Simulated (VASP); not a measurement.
V3Si (A15) is relaxed at rising pressure, each step from the one before. Symmetry mostly holds the structure type, and other phases were not tried. The k-mesh is the same at every pressure.

Input:

```yaml
crystal:
  lattice:
    - [4.60988, 0.00000, 0.00000]
    - [0.00000, 4.60988, 0.00000]
    - [0.00000, 0.00000, 4.60988]
  atoms:
    - { symbol: V, position: [0.25000, 0.00000, 0.50000] }
    - { symbol: V, position: [0.50000, 0.25000, 0.00000] }
    - { symbol: V, position: [0.50000, 0.75000, 0.00000] }
    - { symbol: V, position: [0.75000, 0.00000, 0.50000] }
    - { symbol: V, position: [0.00000, 0.50000, 0.75000] }
    - { symbol: V, position: [0.00000, 0.50000, 0.25000] }
    - { symbol: Si, position: [0.50000, 0.50000, 0.50000] }
    - { symbol: Si, position: [0.00000, 0.00000, 0.00000] }
```

Calculation: LDA (Ceperley-Alder, Perdew-Zunger), VASP's LDA PAW potentials (set 64) (plane waves; VASP). Numerical set-up: 500 eV cut-off, 7×7×7 Γ-centred mesh, first-order Methfessel-Paxton smearing of 0.10 eV, potentials V_sv Si.

```
P (GPa)  V (Å³/atom)  H − H(0) (eV/atom)  space group  gap on the mesh (eV)  k-mesh
-------  -----------  ------------------  -----------  --------------------  ------
0              12.25               0.000        Pm-3n                  0.00   7×7×7
5              11.99               0.378        Pm-3n                  0.00   7×7×7
10             11.75               0.749        Pm-3n                  0.00   7×7×7
20             11.33               1.469        Pm-3n                  0.00   7×7×7
30               [?]                 [?]        Pm-3n                  0.00   7×7×7
45               [?]                 [?]        Pm-3n                  0.00   7×7×7
```

### Question
Some entries are withheld; supply them.

### Answer

- 30, V (Å³/atom): 10.98
- 30, H − H(0) (eV/atom): 2.165
- 45, V (Å³/atom): 10.54
- 45, H − H(0) (eV/atom): 3.172

Pressures at which the relaxation failed are left out.

The compound is V3Si in the A15 structure. The run is not spin-polarised, so no magnetic state was tried.
